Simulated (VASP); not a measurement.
Method: PBE GGA, VASP's PBE PAW potentials (set 64) (plane waves; VASP 6.6.1).

Input for VASP

INCAR:
```
# general
SYSTEM  = La(AgGe)2
PREC    = Accurate
ENCUT   = 400
LREAL   = .False.
LASPH   = .True.   # aspherical one-centre terms
NELECT  = 61.02

# electronic loop
EDIFF   = 1E-6
NELM    = 100
ALGO    = Normal   # blocked Davidson
LMAXMIX = 6   # l cut-off of mixed one-centre charges

# smearing
ISMEAR  = 0   # Gaussian
SIGMA   = 0.05

# functional
GGA     = PE   # PBE

# ions
ISIF    = 2

# output
LWAVE   = .False.
LCHARG  = .False.
```

POSCAR:
```
La(AgGe)2
1.0
 -2.1832550000   2.1832550000   5.4840000000
  2.1832550000  -2.1832550000   5.4840000000
  2.1832550000   2.1832550000  -5.4840000000
La Ag Ge
1 2 2
direct
  0.0000000000   0.0000000000   0.0000000000
  0.7500000000   0.2500000000   0.5000000000
  0.2500000000   0.7500000000   0.5000000000
  0.3881400000   0.3881400000   0.0000000000
  0.6118600000   0.6118600000   0.0000000000
```

### KPOINTS
```
Automatic mesh
0
Gamma
9 9 9
0 0 0
```

POTCAR, in this order: La Ag Ge_d (PBE.64 set). Program: vasp_std.

The resulting files:

**OSZICAR**
```
       N       E                     dE             d eps       ncg     rms          rms(c)
DAV:   1     0.561043911143E+03    0.56104E+03   -0.23077E+04  6244   0.313E+03
DAV:   2     0.102402682963E+03   -0.45864E+03   -0.43694E+03  5720   0.685E+02
DAV:   3    -0.497804060063E+01   -0.10738E+03   -0.10097E+03  5888   0.218E+02
DAV:   4    -0.226955114526E+02   -0.17717E+02   -0.16427E+02  9048   0.736E+01
DAV:   5    -0.236326481322E+02   -0.93714E+00   -0.93135E+00  8808   0.179E+01    0.102E+01
DAV:   6    -0.216862799540E+02    0.19464E+01   -0.24143E+01  8296   0.301E+01    0.916E+00
DAV:   7    -0.216153165055E+02    0.70963E-01   -0.28164E+00  8784   0.120E+01    0.423E+00
DAV:   8    -0.215890213072E+02    0.26295E-01   -0.60456E-01  8128   0.513E+00    0.100E+00
DAV:   9    -0.215757572740E+02    0.13264E-01   -0.84191E-02  8720   0.207E+00    0.328E-01
DAV:  10    -0.215749638634E+02    0.79341E-03   -0.13038E-02  8992   0.761E-01    0.117E-01
DAV:  11    -0.215750353340E+02   -0.71471E-04   -0.11049E-03  8128   0.256E-01    0.503E-02
DAV:  12    -0.215750308714E+02    0.44626E-05   -0.11944E-04  9280   0.850E-02    0.133E-02
DAV:  13    -0.215750295650E+02    0.13064E-05   -0.33633E-05  8228   0.400E-02    0.426E-03
DAV:  14    -0.215750290251E+02    0.53987E-06   -0.48024E-06  6120   0.147E-02
   1 F= -.21575029E+02 E0= -.21574026E+02  d E =-.200617E-02
```

File OUTCAR:
```
------------------------ aborting loop because EDIFF is reached ----------------------------------------
  FORCE on cell =-STRESS in cart. coord.  units (eV):
  Direction    XX          YY          ZZ          XY          YZ          ZX
  --------------------------------------------------------------------------------------
  Total        0.8873779      0.8873779      1.3104603      0.0000000      0.0000000     -0.0000000
  in kB       13.5973052     13.5973052     20.0802025      0.0000000      0.0000000     -0.0000000
  external PRESSURE =      15.7582710 kB  Pullay stress =       0.0000000 kB
  volume of cell :      104.56
      direct lattice vectors                 reciprocal lattice vectors
    -2.183255000  2.183255000  5.484000000     0.000000000  0.229015850  0.091174325
     2.183255000 -2.183255000  5.484000000     0.229015850  0.000000000  0.091174325
     2.183255000  2.183255000 -5.484000000     0.229015850  0.229015850  0.000000000
 POSITION                                       TOTAL-FORCE (eV/Angst)
 -----------------------------------------------------------------------------------
      0.00000      0.00000      0.00000        -0.000000     -0.000000      0.000000
      0.00000      2.18325      2.74200        -0.000000     -0.000000      0.000000
      2.18325      0.00000      2.74200        -0.000000     -0.000000      0.000000
      0.00000      0.00000      4.25712        -0.000000     -0.000000     -0.029556
      0.00000      0.00000      6.71088         0.000000      0.000000      0.029556
 -----------------------------------------------------------------------------------
    total drift:                               -0.000000     -0.000000      0.000000
  FREE ENERGIE OF THE ION-ELECTRON SYSTEM (eV)
  ---------------------------------------------------
  free  energy   TOTEN  =       -21.5750290251 eV

  energy  without entropy=      -21.5730228587  energy(sigma->0) =      -21.57402594
```
(Selected blocks of OUTCAR.)

The cell is charged, with a uniform compensating background.

The structure comes from a computed database's Ag2LaGe2 entry (I4/mmm); how it stands against other phases isn't given here. The cell was not relaxed at this level. The run is one of a series of settings (ISMEAR = 0, NELECT = 61.02, SIGMA = 0.05 against the base run), some of them coarse on purpose. The electron count is odd and the run is not spin-polarised, which forces a metal.
